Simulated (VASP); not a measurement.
VASP runs on Y (hcp) share one base input (PBE GGA, plane waves, VASP's PBE PAW potentials (set 64)) and change the settings named in each case.

File KPOINTS:
```
K-points
0
G
10 10 6
```

### INCAR
```
EDIFF = 1E-6   ! SCF stop (eV)
ISIF = 2
SYSTEM = Y
LASPH = .True.
ALGO = Normal
LMAXMIX = 4
PREC = Accurate
LREAL = .False.
ISMEAR = 1   ! Methfessel-Paxton
ENCUT = 400   ! plane-wave cut-off (eV)
GGA = PE
SIGMA = 0.1   ! width (eV)
NELM = 100   ! most electronic steps
LCHARG = .False.
LWAVE = .False.
```

File POSCAR:
```
Y
1
    1.8512410000    -3.2040250000     0.0000000000
    1.8512410000     3.2040250000     0.0000000000
    0.0000000000     0.0000000000     5.8826210000
Y
2
Direct
  0.3333330000   0.6666670000   0.2500000000
  0.6849570000   0.3516230000   0.7500000000
```

POTCAR, in this order: Y_sv (PBE.64 set). Program: vasp_std.

| change | electronic steps |
|---|---|
| base run | 14 |
| ALGO = Fast | 19 |
| ALGO = All | 19 |
| ALGO = Damped (not converged) | 100 |
| ALGO = Conjugate | 19 |

Left out are runs that ran out of time, are held back, or changed the cell or the kind of run, fixed moments of cells without a moment, rows past the twelfth, gaps on odd meshes, pressures of charged cells and columns that move by less than the noise.

The compound is Y in the hcp structure. The cell was not relaxed at this level, it is distorted from the ideal structure.
